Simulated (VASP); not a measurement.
Gap of InAs–AlAs alloys in 8-atom cells, x being the share of AlAs; each cell is relaxed with PBE and its gap taken from mBJ (TB09)+SOC in VASP (PAW), on the k-mesh of the cell's folded zone, which can miss an indirect minimum and then reads high; PBE's lattice is too wide, which lowers direct gaps. One ordered arrangement stands for each x, so ordering effects are part of the numbers.

```json
[
 {"x": "0", "gap (eV)": "0.243"},
 {"x": "0.25", "gap (eV)": "0.769"},
 {"x": "0.5", "gap (eV)": "1.220"},
 {"x": "1", "gap (eV)": "2.137"}
]
```

Task: Fit E(x) = (1 − x)E(0) + xE(1) − b x(1 − x) and predict the gap at x = 0.75.

Result: Least squares over the inner rows gives b = -0.18 eV, and so 1.663 − -0.18 × 0.1875 = 1.70 eV. The run gave 1.86 eV, +0.16 eV from the curve; one bowing parameter doesn't describe this series, as where valleys cross or ordering matters.

Runs of the series that failed, ran out of time, didn't relax or are held back are left out.
